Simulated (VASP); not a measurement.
# KRbBr2 (alpha-NaFeO2 type (invented)) (R-3m) in VASP: a series of runs

Runs on KRbBr2 (alpha-NaFeO2 type (invented)). Level: PBE. Tasks: single point.

Program: VASP 6.6.1. These are calculated values, not measurements. Logs are shortened: lines on timing, memory, paths and dates and some standing lists are left out, and cuts for length are marked.

## Step 1: The cell of the first run

Symmetry: R-3m, No. 166, trigonal system. Conventional cell: a = 4.749 Å, b = 4.749 Å, c = 23.319 Å, α = 90.00°, β = 90.00°, γ = 120.00°. K (site symmetry -3m) has 6 Br at 3.31 Å within 4.3 Å. Within 4.5 Å of Rb (site symmetry -3m) lie 6 Br at 3.42 Å. Br (site symmetry 3m) has 3 K at 3.31 Å and 3 Rb at 3.42 Å within 4.3 Å.

## Step 2: Single point, PBE

INCAR reads:

```
SYSTEM = KRbBr2
  PREC = Accurate
  ENCUT = 520
  EDIFF = 1E-6
  ISMEAR = 0
  SIGMA = 0.01
  LREAL = .FALSE.
  LASPH = .TRUE.
  NELM = 100
  ALGO = Normal
  ISIF = 2
  LWAVE = .FALSE.
  LCHARG = .TRUE.
  GGA = PE
  LELF = .TRUE.
  LVHAR = .TRUE.
  NBANDS = 24
```

KPOINTS reads:

```
regular mesh
0
G
  6 6 6
  0 0 0
```

POSCAR reads:

```
KRbBr2
1.0
    2.3747399150      1.3710568936      7.7728823386
   -2.3747399150      1.3710568936      7.7728823386
    0.0000000000     -2.7421132940      7.7728824256
K Rb Br
1 1 2
Direct
    1.0000000000      0.0000000000      0.0000000000
    0.5000000000      0.5000000000      0.5000000000
    0.2540866265      0.2540866265      0.2540866265
    0.7459133735      0.7459133735      0.7459133735
```

Potentials or basis: VASP PAW PBE potentials, release 64 (K_sv, Rb_sv, Br).

Run with:

```console
$ cat potpaw_PBE.64/K_sv/POTCAR potpaw_PBE.64/Rb_sv/POTCAR potpaw_PBE.64/Br/POTCAR > POTCAR
$ mpirun -np 1 vasp_std > vasp.out
```

OUTCAR:

```text
SYSTEM = KRbBr2
   PREC = Accurate
   ENCUT = 520
   EDIFF = 1E-6
   ISMEAR = 0
   LREAL = .FALSE.
   LASPH = .TRUE.
   NELM = 100
   ISIF = 2
   GGA = PE

 ion  position               nearest neighbor table
   1  0.000  0.000  0.000-   2 4.76   2 4.76   2 4.76   2 4.76   2 4.76   2 4.76
   2  0.500  0.500  0.500-   3 3.42   3 3.42   4 3.42   4 3.42   3 3.42   4 3.42   1 4.76   1 4.76
                             1 4.76   1 4.76   1 4.76   1 4.76
   3  0.254  0.254  0.254-   2 3.42   2 3.42   2 3.42
   4  0.746  0.746  0.746-   2 3.42   2 3.42   2 3.42

  LATTYP: Found a trigonal (rhomboedric) cell.
 ALAT       =     8.2423835460
 COS(alpha) =     0.8339815098

  Lattice vectors:

 A1 = (   2.3747399150,   1.3710568936,   7.7728823386)
 A2 = (  -2.3747399150,   1.3710568936,   7.7728823386)
 A3 = (   0.0000000000,  -2.7421132940,   7.7728824256)

Analysis of symmetry for initial positions (statically):
=====================================================================
 Subroutine PRICEL returns:
 Original cell was already a primitive cell.

 Routine SETGRP: Setting up the symmetry group for a
 trigonal (rhombohedral) supercell.

 Subroutine GETGRP returns: Found 12 space group operations
 (whereof 12 operations were pure point group operations)
 out of a pool of 12 trial point group operations.

The static configuration has the point symmetry D_3d.

Analysis of symmetry for dynamics (positions and initial velocities):
=====================================================================
 Subroutine PRICEL returns:
 Original cell was already a primitive cell.

 Routine SETGRP: Setting up the symmetry group for a
 trigonal (rhombohedral) supercell.

 Subroutine GETGRP returns: Found 12 space group operations
 (whereof 12 operations were pure point group operations)
 out of a pool of 12 trial point group operations.

The dynamic configuration has the point symmetry D_3d.

 Subroutine INISYM returns: Found 12 space group operations
 (whereof 12 operations are pure point group operations),
 and found     1 'primitive' translations

----------------------------------------------------------------------------------------

                                     Primitive cell

  volume of cell :     151.8465

  direct lattice vectors                    reciprocal lattice vectors
     2.374739915  1.371056894  7.772882339     0.210549373  0.121560738  0.042884132
    -2.374739915  1.371056894  7.772882339    -0.210549373  0.121560738  0.042884132
     0.000000000 -2.742113294  7.772882426     0.000000000 -0.243121473  0.042884140

  length of vectors
     8.242383546  8.242383546  8.242383546     0.246874665  0.246874665  0.246874665

  position of ions in fractional coordinates (direct lattice)
     0.000000000  0.000000000  0.000000000
     0.500000000  0.500000000  0.500000000
     0.254086626  0.254086626  0.254086626
     0.745913374  0.745913374  0.745913374

  ion indices of the primitive-cell ions
   primitive index   ion index
                 1           1
                 2           2
                 3           3
                 4           4

----------------------------------------------------------------------------------------

 KPOINTS: regular mesh

Automatic generation of k-mesh.
 Grid dimensions read from file:
 generate k-points for:    6    6    6

 Generating k-lattice:

  Cartesian coordinates                     Fractional coordinates (reciprocal lattice)
     0.035091562  0.020260123  0.007147355     0.166666667  0.000000000  0.000000000
    -0.035091562  0.020260123  0.007147355     0.000000000  0.166666667  0.000000000
     0.000000000 -0.040520246  0.007147357     0.000000000  0.000000000  0.166666667

  Length of vectors
     0.041145778  0.041145778  0.041145778

  Shift w.r.t. Gamma in fractional coordinates (k-lattice)
     0.000000000  0.000000000  0.000000000

 Subroutine IBZKPT returns following result:
 ===========================================

 Found     32 irreducible k-points:

 Following reciprocal coordinates:
            Coordinates               Weight
  0.000000  0.000000  0.000000      1.000000
  0.166667  0.000000 -0.000000      6.000000
  0.333333  0.000000  0.000000      6.000000
  0.500000  0.000000 -0.000000      3.000000
  0.166667  0.166667 -0.000000      6.000000
  0.333333  0.166667  0.000000     12.000000
[... 16 lines left out ...]
  0.500000  0.500000  0.166667      6.000000
 -0.333333  0.500000  0.166667     12.000000
 [... further k-points ...]
   k-points           NKPTS =     32   k-points in BZ     NKDIM =     32   number of bands    NBANDS=     24
   number of dos      NEDOS =    301   number of ions     NIONS =      4
   total plane-waves  NPLWV = 262144
   dimension x,y,z NGX =    64 NGY =   64 NGZ =   64
   dimension x,y,z NGXF=   128 NGYF=  128 NGZF=  128
   ions per type =               1   1   2
   NGX,Y,Z   is equivalent  to a cutoff of  12.91, 12.91, 12.91 a.u.
   NGXF,Y,Z  is equivalent  to a cutoff of  25.82, 25.82, 25.82 a.u.
 SYSTEM =  KRbBr2
   PREC   = accura    normal or accurate (medium, high low for compatibility)
   ISTART =      0    job   : 0-new  1-cont  2-samecut
   ICHARG =      2    charge: 1-file 2-atom 10-const
   ISPIN  =      1    spin polarized calculation?
   LNONCOLLINEAR =      F non collinear calculations
   LSORBIT =      F    spin-orbit coupling
   LASPH  =      T    aspherical Exc in radial PAW
   ENCUT  =  520.0 eV  38.22 Ry    6.18 a.u.  15.33 15.33 15.33*2*pi/ulx,y,z
   NELM   =    100;   NELMIN=  2; NELMDL= -5     # of ELM steps
   EDIFF  = 0.1E-05   stopping-criterion for ELM
   LREAL  =      F    real-space projection
   EDIFFG = 0.1E-04   stopping-criterion for IOM
   NSW    =      0    number of steps for IOM
   IBRION =     -1    ionic relax: 0-MD 1-quasi-New 2-CG
   NFREE  =      0    steps in history (QN), initial steepest desc. (CG)
   ISIF   =      2    stress and relaxation
   ISYM   =      2    0-nonsym 1-usesym 2-fastsym
   POTIM  = 0.5000    time-step for ionic-motion
   TEBEG  =    0.0;   TEEND  =   0.0 temperature during run
   PSTRESS=    0.0 pullay stress
   NELECT =      32.0000    total number of electrons
   NUPDOWN=      -1.0000    fix difference up-down
   EMIN   =  10.00;   EMAX   =-10.00  energy-range for DOS
   EFERMI =   0.00;   METHOD = LEGACY
   ISMEAR =     0;   SIGMA  =   0.01  broadening in eV -4-tet -1-fermi 0-gaus
   EFERMI_NEDOS =   21; number of points for ismear=-14 and -15
   IALGO  =     38    algorithm
   IMIX   =      4    mixing-type and parameters
     AMIX     =   0.40;   BMIX     =  1.00
     AMIX_MAG =   1.60;   BMIX_MAG =  1.00
  volume/ion in A,a.u.               =      37.96       256.18
  Fermi-wavevector in a.u.,A,eV,Ry     =   0.974219  1.841007 12.913323  0.949102
  Thomas-Fermi vector in A             =   2.104661
   LORBIT       =      0    0 simple, 1 ext, 2 COOP (PROOUT), +10 PAW based schemes
   GGA     = PE    functional components
   LHFCALC =     F    Hartree Fock is set to
   AEXX    =    0.0000 exact exchange contribution
   IVDW    =     0    specifies the selected vdW correction
   LEPSILON=     F    determine dielectric tensor
   LRPA    =     F    only Hartree local field effects (RPA)
 non-spin polarized calculation
 Gauss-broadening in eV      SIGMA  =   0.01
  energy-cutoff  :      520.00
  volume of cell :      151.85
 maximum number of plane-waves:      4121
 NGX is ok and might be reduce to    64
   NGX = 31   NGY = 31   NGZ = 31

 number of electron      31.9999999 magnetization

 Free energy of the ion-electron system (eV)
  ---------------------------------------------------
  ext. energy  EPLUGINS =         0.00000000
  ---------------------------------------------------
  free energy    TOTEN  =       -12.30150614 eV

  energy without entropy =      -12.30150614  energy(sigma->0) =      -12.30150614

 E-fermi :  -1.6700     XC(G=0):  -7.3134

 val. band max:       -1.7212954965   @ k =   0.0000   0.0000   0.0000
 cond. band min:       2.6640061199   @ k =   0.0000   0.0000   0.0000
 fundamental gap:      4.3853016163
 Fermi energy:        -1.6700332763

 k-point     1 :       0.0000    0.0000    0.0000
  band No.  band energies     occupation
      1     -29.4810      2.00000
      2     -26.1702      2.00000
      3     -14.0779      2.00000
      4     -13.9667      2.00000
      5     -12.9628      2.00000
      6     -12.9628      2.00000
[... 16 lines left out ...]
     23       6.5665      0.00000
     24       6.5665      0.00000

 k-point     2 :       0.1667    0.0000   -0.0000
  band No.  band energies     occupation
      1     -29.4803      2.00000
      2     -26.1682      2.00000
      3     -14.0412      2.00000
      4     -13.9930      2.00000
      5     -12.9667      2.00000
      6     -12.9398      2.00000
[... 16 lines left out ...]
     23       6.7730      0.00000
     24       7.0112      0.00000

 k-point     3 :       0.3333    0.0000    0.0000
  band No.  band energies     occupation
      1     -29.4788      2.00000
      2     -26.1644      2.00000
      3     -14.0361      2.00000
      4     -13.9662      2.00000
      5     -12.9746      2.00000
      6     -12.9687      2.00000
[... 16 lines left out ...]
     23       7.2143      0.00000
     24       7.2729      0.00000
[... 514 lines left out ...]
 k-point    23 :       0.5000    0.5000    0.1667
  band No.  band energies     occupation
      1     -29.4788      2.00000
      2     -26.1644      2.00000
      3     -14.0588      2.00000
      4     -13.9420      2.00000
      5     -12.9747      2.00000
      6     -12.9661      2.00000
[... 16 lines left out ...]
     23       7.4462      0.00000
     24       7.6264      0.00000

 k-point    24 :      -0.3333    0.5000    0.1667
  band No.  band energies     occupation
      1     -29.4781      2.00000
      2     -26.1624      2.00000
      3     -14.0447      2.00000
      4     -13.9407      2.00000
      5     -13.0014      2.00000
      6     -12.9493      2.00000
[... 16 lines left out ...]
     23       7.6711      0.00000
     24       7.8578      0.00000

 [... further k-points ...]

------------------------ aborting loop because EDIFF is reached ----------------------------------------

  FORCE on cell =-STRESS in cart. coord.  units (eV):
  Direction    XX          YY          ZZ          XY          YZ          ZX
  --------------------------------------------------------------------------------------
  -------------------------------------------------------------------------------------
  Total        0.8852850      0.8852850      0.8898387      0.0000000      0.0000000      0.0000000
  in kB        9.3409032      9.3409032      9.3889507      0.0000000      0.0000000      0.0000000
  external PRESSURE =       9.3569190 kB  Pullay stress =       0.0000000 kB

 VOLUME and BASIS-vectors are now :
 -----------------------------------------------------------------------------
  energy-cutoff  :      520.00
  volume of cell :      151.85
      direct lattice vectors                 reciprocal lattice vectors
     2.374739915  1.371056894  7.772882339     0.210549373  0.121560738  0.042884132
    -2.374739915  1.371056894  7.772882339    -0.210549373  0.121560738  0.042884132
     0.000000000 -2.742113294  7.772882426     0.000000000 -0.243121473  0.042884140

 POSITION                                       TOTAL-FORCE (eV/Angst)
 -----------------------------------------------------------------------------------
      0.00000      0.00000      0.00000         0.000000      0.000000     -0.000000
      0.00000      0.00000     11.65932        -0.000000      0.000000     -0.000000
      0.00000      0.00000      5.92496         0.000000     -0.000000     -0.001547
      0.00000      0.00000     17.39369         0.000000      0.000000      0.001547
 -----------------------------------------------------------------------------------
    total drift:                               -0.000000     -0.000000      0.000000

  FREE ENERGIE OF THE ION-ELECTRON SYSTEM (eV)
  ---------------------------------------------------
  free  energy   TOTEN  =       -12.3015061413 eV

  energy  without entropy=      -12.3015061413  energy(sigma->0) =      -12.30150614
```

Run time: 9.7 min. Hardware: 1 thread of AMD EPYC 7R43 (Zen 3), shared host; peak memory 0.55 GiB.

Results:

* Free energy: -12.3015 eV
* Pressure: 0.9 GPa
* Band gap on the k mesh: 4.39 eV

A k mesh can miss the band edges.

## Step 3: Single point, PBE

This run uses another cell than the first one, of 41.60 Å³/atom.

INCAR reads:

```
PREC     = Accurate       # precision mode
ENCUT    = 520            # plane-wave cutoff, eV
EDIFF    = 1E-7           # SCF threshold, eV
ISMEAR   = 0              # smearing method
SIGMA    = 0.01           # smearing width, eV
LREAL    = F              # projectors in reciprocal space
LASPH    = T              # aspherical terms in the spheres
NELM     = 80             # most SCF steps
ALGO     = Normal         # electronic algorithm
ISIF     = 2              # what is computed and relaxed
LWAVE    = F              # write WAVECAR
LCHARG   = F              # write CHGCAR
GGA      = PE             # functional
NBANDS   = 24             # bands
```

KPOINTS reads:

```
regular mesh
0
Gamma
  6 6 6
```

POSCAR reads:

```
KRbBr2
1.0
    2.4486459156      1.4137265481      8.0107207191
   -2.4486459156      1.4137265481      8.0107207191
    0.0000000000     -2.8274525875      8.0107208088
K Rb Br
1 1 2
Direct
    1.0000000000      0.0000000000      0.0000000000
    0.5000000000      0.5000000000      0.5000000000
    0.2537161911      0.2537161911      0.2537161911
    0.7462838089      0.7462838089      0.7462838089
```

Potentials or basis: VASP PAW PBE potentials, release 64 (K_sv, Rb_sv, Br).

Run with:

```console
$ cat potpaw_PBE.64/K_sv/POTCAR potpaw_PBE.64/Rb_sv/POTCAR potpaw_PBE.64/Br/POTCAR > POTCAR
$ mpirun -np 1 vasp_std > vasp.out
```

OUTCAR:

```text
PREC = Accurate
   ENCUT = 520
   EDIFF = 1E-7
   ISMEAR = 0
   LREAL = F
   LASPH = T
   NELM = 80
   ISIF = 2
   GGA = PE

 ion  position               nearest neighbor table
   1  0.000  0.000  0.000-
   2  0.500  0.500  0.500-   3 3.52   4 3.52   3 3.52   3 3.52   4 3.52   4 3.52
   3  0.254  0.254  0.254-   2 3.52   2 3.52   2 3.52
   4  0.746  0.746  0.746-   2 3.52   2 3.52   2 3.52

  LATTYP: Found a trigonal (rhomboedric) cell.
 ALAT       =     8.4950653919
 COS(alpha) =     0.8338315683

  Lattice vectors:

 A1 = (   2.4486459156,   1.4137265481,   8.0107207191)
 A2 = (  -2.4486459156,   1.4137265481,   8.0107207191)
 A3 = (   0.0000000000,  -2.8274525875,   8.0107208088)

Analysis of symmetry for initial positions (statically):
=====================================================================
 Subroutine PRICEL returns:
 Original cell was already a primitive cell.

 Routine SETGRP: Setting up the symmetry group for a
 trigonal (rhombohedral) supercell.

 Subroutine GETGRP returns: Found 12 space group operations
 (whereof 12 operations were pure point group operations)
 out of a pool of 12 trial point group operations.

The static configuration has the point symmetry D_3d.

Analysis of symmetry for dynamics (positions and initial velocities):
=====================================================================
 Subroutine PRICEL returns:
 Original cell was already a primitive cell.

 Routine SETGRP: Setting up the symmetry group for a
 trigonal (rhombohedral) supercell.

 Subroutine GETGRP returns: Found 12 space group operations
 (whereof 12 operations were pure point group operations)
 out of a pool of 12 trial point group operations.

The dynamic configuration has the point symmetry D_3d.

 Subroutine INISYM returns: Found 12 space group operations
[... 117 lines left out ...]
   EFERMI_NEDOS =   21; number of points for ismear=-14 and -15
   IALGO  =     38    algorithm
   IMIX   =      4    mixing-type and parameters
     AMIX     =   0.40;   BMIX     =  1.00
     AMIX_MAG =   1.60;   BMIX_MAG =  1.00
  volume/ion in A,a.u.               =      41.60       280.71
  Fermi-wavevector in a.u.,A,eV,Ry     =   0.944975  1.785743 12.149687  0.892977
  Thomas-Fermi vector in A             =   2.072831
   LORBIT       =      0    0 simple, 1 ext, 2 COOP (PROOUT), +10 PAW based schemes
   GGA     = PE    functional components
   LHFCALC =     F    Hartree Fock is set to
   AEXX    =    0.0000 exact exchange contribution
   IVDW    =     0    specifies the selected vdW correction
   LEPSILON=     F    determine dielectric tensor
   LRPA    =     F    only Hartree local field effects (RPA)
 non-spin polarized calculation
 Gauss-broadening in eV      SIGMA  =   0.01
  energy-cutoff  :      520.00
  volume of cell :      166.39
 maximum number of plane-waves:      4500
   NGX = 31   NGY = 31   NGZ = 31

 number of electron      32.0000001 magnetization

 Free energy of the ion-electron system (eV)
  ---------------------------------------------------
  ext. energy  EPLUGINS =         0.00000000
  ---------------------------------------------------
  free energy    TOTEN  =       -12.32499061 eV

  energy without entropy =      -12.32499061  energy(sigma->0) =      -12.32499061

 E-fermi :  -1.9934     XC(G=0):  -6.9564

 val. band max:       -2.0558663641   @ k =   0.0000   0.0000   0.0000
 cond. band min:       2.1066857543   @ k =   0.0000   0.0000   0.0000
 fundamental gap:      4.1625521184
 Fermi energy:        -1.9933606646

 k-point     1 :       0.0000    0.0000    0.0000
  band No.  band energies     occupation
      1     -30.0418      2.00000
      2     -26.6832      2.00000
      3     -14.3041      2.00000
      4     -14.2059      2.00000
      5     -13.5131      2.00000
      6     -13.5131      2.00000
[... 637 lines left out ...]
     23       7.0359      0.00000
     24       7.1643      0.00000

 [... further k-points ...]

------------------------ aborting loop because EDIFF is reached ----------------------------------------

  FORCE on cell =-STRESS in cart. coord.  units (eV):
  Direction    XX          YY          ZZ          XY          YZ          ZX
  --------------------------------------------------------------------------------------
  -------------------------------------------------------------------------------------
  Total       -0.3401997     -0.3401997     -0.3409489     -0.0000000     -0.0000000      0.0000000
  in kB       -3.2758974     -3.2758974     -3.2831121     -0.0000000     -0.0000000      0.0000000
  external PRESSURE =      -3.2783023 kB  Pullay stress =       0.0000000 kB

 VOLUME and BASIS-vectors are now :
 -----------------------------------------------------------------------------
  energy-cutoff  :      520.00
  volume of cell :      166.39
      direct lattice vectors                 reciprocal lattice vectors
     2.448645916  1.413726548  8.010720719     0.204194488  0.117891744  0.041610902
    -2.448645916  1.413726548  8.010720719    -0.204194488  0.117891744  0.041610902
     0.000000000 -2.827452587  8.010720809     0.000000000 -0.235783485  0.041610909

 POSITION                                       TOTAL-FORCE (eV/Angst)
 -----------------------------------------------------------------------------------
      0.00000      0.00000      0.00000         0.000000     -0.000000     -0.000000
      0.00000      0.00000     12.01608        -0.000000     -0.000000      0.000000
      0.00000      0.00000      6.09735        -0.000000     -0.000000     -0.000876
      0.00000      0.00000     17.93481        -0.000000      0.000000      0.000876
 -----------------------------------------------------------------------------------
    total drift:                                0.000000     -0.000000     -0.000000

  FREE ENERGIE OF THE ION-ELECTRON SYSTEM (eV)
  ---------------------------------------------------
  free  energy   TOTEN  =       -12.3249906074 eV

  energy  without entropy=      -12.3249906074  energy(sigma->0) =      -12.32499061
```

Run time: 7.9 min. Hardware: 1 thread of AMD EPYC 7R43 (Zen 3), shared host; peak memory 0.54 GiB.

Results:

* Free energy: -12.3250 eV
* Pressure: -0.3 GPa
* Band gap on the k mesh: 4.16 eV

A k mesh can miss the band edges.
